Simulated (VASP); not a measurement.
Level of theory: PBEsol GGA, VASP's PBE PAW potentials (set 64) (plane waves; VASP 6.6.1).

Input for VASP

### KPOINTS
```
Automatic mesh
0
Gamma
4 6 6
0 0 0
```

### INCAR
```
ALGO=Normal
EDIFF=1E-6
EDIFFG=-0.01
ENCUT=500
GGA=PS
IBRION=2
ISIF=3
ISMEAR=0
LASPH=.TRUE.
LATTICE_CONSTRAINTS=.FALSE. .FALSE. .TRUE.
LCHARG=.FALSE.
LREAL=.FALSE.
LWAVE=.FALSE.
NELM=100
NSW=30
PREC=Accurate
SIGMA=0.05
SYSTEM=Si
```

**POSCAR**
```
Si
1
    5.5196230838     0.0000000000     0.0000000000
    0.0000000000     3.9308441842     0.0000000000
    0.0000000000     0.0000000000     3.8145923471
Si
4
Direct
  0.9982017953   0.0000000000   1.0000000000
  0.2517982047   0.0000000000   0.5000000000
  0.4982017953   0.5000000000   0.5000000000
  0.7517982047   0.5000000000   0.0000000000
```

POTCAR, in this order: Si (PBE.64 set). Program: vasp_std.

Output

File OSZICAR:
```
       N       E                     dE             d eps       ncg     rms          rms(c)
DAV:   1     0.300760891642E+02    0.30076E+02   -0.59036E+03  1152   0.103E+03
DAV:   2    -0.210863779471E+02   -0.51162E+02   -0.47128E+02  1628   0.138E+02
DAV:   3    -0.233078912655E+02   -0.22215E+01   -0.21949E+01  1480   0.281E+01
DAV:   4    -0.233439026477E+02   -0.36011E-01   -0.35923E-01  1428   0.450E+00
DAV:   5    -0.233447227955E+02   -0.82015E-03   -0.81956E-03  1424   0.596E-01    0.674E+00
DAV:   6    -0.230598881541E+02    0.28483E+00   -0.13495E-01  1344   0.203E+00    0.404E+00
DAV:   7    -0.229282196950E+02    0.13167E+00   -0.26249E-01  1300   0.288E+00    0.232E-01
DAV:   8    -0.229293248184E+02   -0.11051E-02   -0.14541E-02  1364   0.827E-01    0.104E-01
DAV:   9    -0.229294502915E+02   -0.12547E-03   -0.51599E-04  1408   0.159E-01    0.806E-02
DAV:  10    -0.229295000879E+02   -0.49796E-04   -0.92168E-05  1348   0.612E-02    0.154E-02
DAV:  11    -0.229295000889E+02   -0.10273E-08   -0.27432E-06  1292   0.120E-02
   1 F= -.22929500E+02 E0= -.22929500E+02  d E =-.229295E+02
```

**OUTCAR**
```
------------------------ aborting loop because EDIFF is reached ----------------------------------------
  FORCE on cell =-STRESS in cart. coord.  units (eV):
  Direction    XX          YY          ZZ          XY          YZ          ZX
  --------------------------------------------------------------------------------------
  Total       -1.7234870     -2.3166609     -0.0250612      0.0000000      0.0000000      0.0000000
  in kB      -33.3637774    -44.8466145     -0.4851413      0.0000000      0.0000000      0.0000000
  external PRESSURE =     -26.2318444 kB  Pullay stress =       0.0000000 kB
  volume of cell :       82.76
      direct lattice vectors                 reciprocal lattice vectors
     5.519623084  0.000000000  0.000000000     0.181171791  0.000000000  0.000000000
     0.000000000  3.930844184  0.000000000     0.000000000  0.254398280  0.000000000
     0.000000000  0.000000000  3.814592347     0.000000000  0.000000000  0.262151210
 POSITION                                       TOTAL-FORCE (eV/Angst)
 -----------------------------------------------------------------------------------
      5.50970      0.00000      0.00000        -0.004926      0.000000      0.000000
      1.38983      0.00000      1.90730         0.004926      0.000000      0.000000
      2.74989      1.96542      1.90730        -0.004926     -0.000000      0.000000
      4.14964      1.96542      0.00000         0.004926     -0.000000      0.000000
 -----------------------------------------------------------------------------------
    total drift:                               -0.000000     -0.000000     -0.000000
  FREE ENERGIE OF THE ION-ELECTRON SYSTEM (eV)
  ---------------------------------------------------
  free  energy   TOTEN  =       -22.9295000889 eV

  energy  without entropy=      -22.9295000793  energy(sigma->0) =      -22.92950008

 reached required accuracy - stopping structural energy minimisation
```
(Selected blocks of OUTCAR.)

The compound is Si in the diamond structure. This periodic cell without vacuum models a (110) film, with the first two axes in the plane and held fixed. The in-plane strain is nominally +2 % along both, but the two held lengths aren't in the ratio √2 of cubic silicon. Measured from the cubic crystal, the strain is therefore smaller along the first axis than along the second, and the stresses aren't those of an exactly equal biaxial strain. The coarse k-mesh also lacks the cubic crystal's symmetry, which shifts the stresses differently along each axis, so their difference isn't purely elastic.
